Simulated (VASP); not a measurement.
Computed with PBEsol GGA, VASP's PBE PAW potentials (set 64) (plane waves; VASP). For the alloy's cell: Run with 400 eV cut-off, 10×10×3 Γ-centred mesh, tetrahedra with Blöchl corrections, potentials Ga_d Sb P.

| end member | E (eV/atom) | V (Å³/atom) | gap (eV) |
|---|---|---|---|
| GaP (zinc blende) | -4.9607 | 20.04 | 1.45 |
| GaSb (zinc blende) | -4.0769 | 28.50 | 0.02 |

An ordered cell with a fraction 0.75 of the second end member relaxes to

```
Ga4PSb3
1.0
    0.00000     2.97460     2.97460
    2.97460     0.00000     2.97460
   11.90004    11.90004    -0.00164
Ga Sb P
4 3 1
Cartesian
 11.77396  11.77396   0.12444
  2.93095   2.93095   0.04365
  8.96120   8.96120   5.91181
 12.02325  12.02325   5.82436
  1.41151   1.41151   1.56309
  4.46499   4.46499   1.48421
  7.51849   7.51849   1.40531
 10.41463  10.41463   1.48377
```

Unless said otherwise, spin-orbit coupling is left out, though it shifts the bands of the heavy elements here.

### Question
Estimate the mixing energy, the deviation from a linear volume and the gap.

### Answer
Its energy is -4.2395 eV/atom, so the mixing energy is 58 meV/atom. The volume of 26.33 Å³/atom lies -0.2 % from the linear mean. The cell is without a gap at this level.
